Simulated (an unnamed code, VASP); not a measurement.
# Zn27Ge16O59 (glassy 63ZnO-37GeO2 (mol %)) in two plane-wave programs, part 2 of 2

One calculation is typed for both programs; each brings its own data sets. How far apart do they land? Of the first pair: The structure shown is the start of the unnamed-code relaxation below; VASP solves that cell, so the two are compared at the walk's first step.

VASP 6.6.1 and the unnamed code.

So far. Step 3 (VASP: single point, LDA, start cell, pair 1): The run ends at a pressure of -2.20 GPa, with forces up to 2.6 eV/Å.

### Step 4. Comparison

Known differences besides the potentials themselves: the two LDA forms differ slightly; the cutoff is 420 eV in the unnamed code and 520 eV in VASP (PREC = Accurate, projectors in real space); VASP's log shows a relativistic correction to its local exchange, the unnamed code's none. Total energies have different zeros and are not compared.

Forces on 10 of the 102 atoms, those with the largest forces and the largest differences (eV/Å; atoms numbered as in POSCAR):

```
atom         unnamed x, y, z            VASP x, y, z
Ge32  -0.253, -1.777, -1.248  -0.245, -1.736, -1.220
 O46     1.414, 0.979, 1.296     1.465, 1.018, 1.330
 O53    -0.285, 0.351, 0.711    -0.350, 0.409, 0.864
 O59    -0.512, 2.118, 1.050    -0.544, 2.240, 1.072
 O63   -1.341, 1.066, -0.977   -1.408, 1.115, -1.028
 O70   -0.676, -1.081, 1.601   -0.699, -1.162, 1.661
 O73   1.195, -1.152, -1.915   1.210, -1.233, -1.971
 O89    1.213, 0.308, -0.710    1.368, 0.338, -0.807
 O91    0.556, -1.142, 0.737    0.635, -1.270, 0.826
 O98   -1.493, -0.848, 1.078   -1.524, -0.884, 1.197
```

The forces differ by 49 meV/Å r.m.s., which is 6.3 % of the r.m.s. force of 0.786 eV/Å (both taken over all components).

### Step 5. The unnamed code: relaxation, LDA

This run makes the geometry at which the two programs are then compared. The cell compared in this pair holds 1261.37 Å³, against 1396.62 Å³ for the pair before.

The structure compared here is the end of the unnamed-code relaxation.

This is the run of step 2 again, met here at its other cell.

### Step 6. VASP: single point, LDA, relaxed cell, pair 2

The same cell, functional (in two slightly different forms), mesh and smearing now go to VASP, with its own data sets.

Input file INCAR:

```
SYSTEM = Zn27Ge16O59
PREC = Accurate
ENCUT = 600
EDIFF = 1E-06
NELM = 120
ISMEAR = 0
SIGMA = 0.05
LREAL = Auto
ALGO = Normal
GGA = CA
NBANDS = 528
LORBIT = 11
LWAVE = .FALSE.
LCHARG = .FALSE.
ISIF = 2
LASPH = .TRUE.
GGA_COMPAT = .FALSE.
EFERMI = MIDGAP
NCORE = 2
```

Input file POSCAR:

```
Zn27Ge16O59
1.0
   10.4232230000     -0.1775850000      0.0841050000
   -0.1775850000     10.9075270000      0.1196620000
    0.0841050000      0.1196620000     11.0997230000
Zn Ge O
27 16 59
Direct
    0.4078300000      0.3169700000      0.2609000000
    0.5340500000      0.7868800000      0.3215300000
    0.7325500000      0.4898700000      0.0559700000
    0.8264900000      0.0821600000      0.4694600000
    0.3870600000      0.1806100000      0.4979900000
    0.4835500000      0.3138700000      0.9984700000
    0.8059400000      0.8382300000      0.6366600000
    0.2503600000      0.5079400000      0.2472500000
    0.2965000000      0.9002500000      0.2182400000
    0.9883100000      0.4267700000      0.3561600000
    0.0649400000      0.0218800000      0.1122400000
    0.2156100000      0.3897100000      0.4841300000
    0.9030600000      0.6118800000      0.5754200000
    0.6552400000      0.2910900000      0.4004300000
    0.8186000000      0.6555500000      0.8235000000
    0.9974100000      0.2276300000      0.9479800000
    0.3153000000      0.3253100000      0.7360900000
    0.5862600000      0.7168500000      0.5734100000
    0.0870700000      0.8235400000      0.6472700000
    0.5565100000      0.1211900000      0.2108800000
    0.0502500000      0.6652500000      0.3245700000
    0.7220800000      0.5785500000      0.3588500000
    0.9935800000      0.5091700000      0.0724300000
    0.1463400000      0.1847100000      0.3180100000
    0.3264500000      0.6199300000      0.7230300000
    0.0808400000      0.9348600000      0.3918600000
    0.8358900000      0.8301000000      0.3779300000
    0.7234600000      0.3678500000      0.8034600000
    0.5809800000      0.8775400000      0.0962100000
    0.0815800000      0.5138600000      0.8298600000
[... 66 atom lines left out ...]
    0.8682900000      0.0878900000      0.8750400000
    0.4343900000      0.4930600000      0.2762200000
    0.4435000000      0.0851300000      0.6235400000
    0.9493300000      0.7898500000      0.5363000000
    0.2266000000      0.7200300000      0.6214400000
    0.7427100000      0.6670900000      0.6559500000
```

Input file KPOINTS:

```
Automatic mesh
0
Gamma
1 1 1
0 0 0
```

Potentials, in the order of the species: Zn, Ge_d and O (LDA family, release 64).

Launch:

```console
> mpirun -np 8 vasp_gam
```

Numbers of over 12 decimals in the logs are rounded to 6 here.

What it wrote:

```text
[... set-up lines as in an earlier step ...]
 entering main loop
       N       E                     dE             d eps       ncg     rms          rms(c)
DAV:   1     0.264559387588E+05    0.26456E+05   -0.35858E+05  1160   0.437E+03
DAV:   2     0.632102589063E+04   -0.20135E+05   -0.18934E+05  1056   0.118E+03
DAV:   3     0.377738786202E+03   -0.59433E+04   -0.55803E+04  1080   0.418E+02
DAV:   4    -0.639430874241E+03   -0.10172E+04   -0.99107E+03  1144   0.186E+02
[...]
DAV:  20    -0.618480645420E+03    0.25335E-05   -0.45434E-05  1336   0.206E-02    0.123E-02
DAV:  21    -0.618480645008E+03    0.41282E-06   -0.12763E-05  1192   0.987E-03    0.764E-03
DAV:  22    -0.618480644591E+03    0.41703E-06   -0.56146E-06   960   0.128E-02
   1 F= -.61848064E+03 E0= -.61848064E+03  d E =-.673392E-50
```

OUTCAR, selected parts (step 6):

```text
  FREE ENERGIE OF THE ION-ELECTRON SYSTEM (eV)
  ---------------------------------------------------
  free  energy   TOTEN  =      -618.4806445906 eV

  energy  without entropy=     -618.4806445906  energy(sigma->0) =     -618.48064459
```

The run ends at a pressure of 1.05 GPa, with forces up to 0.16 eV/Å.

### Step 7. Comparison

What differs besides the data sets and the points named for the pairs above, as far as they apply: the cutoff is 420 eV in the unnamed code and 600 eV in VASP (PREC = Accurate, projectors in real space). Total energies have different zeros and are not compared.

Compared:

```
              quantity  unnamed  VASP  difference
        pressure (GPa)    0.00   1.05       -1.06
gap on the k mesh (eV)   1.078  1.061      +0.017
```

Forces on 7 of the 102 atoms, those with the largest forces and the largest differences (eV/Å; atoms numbered as in POSCAR):

```
atom        unnamed x, y, z            VASP x, y, z
 O48    0.003, 0.000, 0.000  -0.004, -0.108, -0.103
 O60    0.002, 0.000, 0.000   0.085, -0.099, -0.056
 O78   -0.002, 0.001, 0.000    0.086, 0.103, -0.013
 O81   -0.005, 0.003, 0.000   0.016, -0.085, -0.100
 O89   0.001, 0.001, -0.002    0.137, 0.050, -0.069
 O98   0.000, 0.000, -0.002    0.023, -0.004, 0.137
 O99  -0.003, 0.004, -0.006    -0.119, 0.049, 0.026
```

The forces differ by 45 meV/Å r.m.s., where the r.m.s. force is 0.003 eV/Å in the unnamed code and 0.045 eV/Å in VASP: the atoms lie near their places of rest in the unnamed code, so a percentage would say little (all taken over all components). A gap on the mesh is an upper bound, since the band edges may lie between its points.

### Step 8. Results

```
r.m.s. force difference (single point, LDA, start cell, pair 1)   : 6.3 % of the r.m.s. force
r.m.s. force difference (single point, LDA, relaxed cell, pair 2) : 45 meV/Å
difference in pressure (single point, LDA, relaxed cell, pair 2)  : -1.1 GPa
```

**Reading.** The r.m.s. force difference is 45 meV/Å (single point, LDA, relaxed cell, pair 2), beyond the 12 meV/Å picked in this series as the mark of a large difference. What causes the difference of the single point, LDA, start cell, pair 1 pair stays open here. By the marks of this series, far apart in the single point, LDA, relaxed cell, pair 2 pair: the r.m.s. force difference, 45 meV/Å and the difference in pressure, -1.1 GPa. What causes the difference of the single point, LDA, relaxed cell, pair 2 pair stays open here. How closely two codes agree says nothing of how well the functional describes the real material.

[Lines on the potential files, build, host, timing and source positions are cut from VASP's logs without a mark.]

[Logs are printed without paths, hosts, clocks, repeated set-up lines and the standing remarks that a program may print on its own settings, such as how far it seeks lower states.]

[Hosts, paths, dates, database ids (printed as entryN), source tags and the programs' standing remarks are cut or masked in the printed files.]

[VASP runs that did not converge can be left out without a line of their own.]
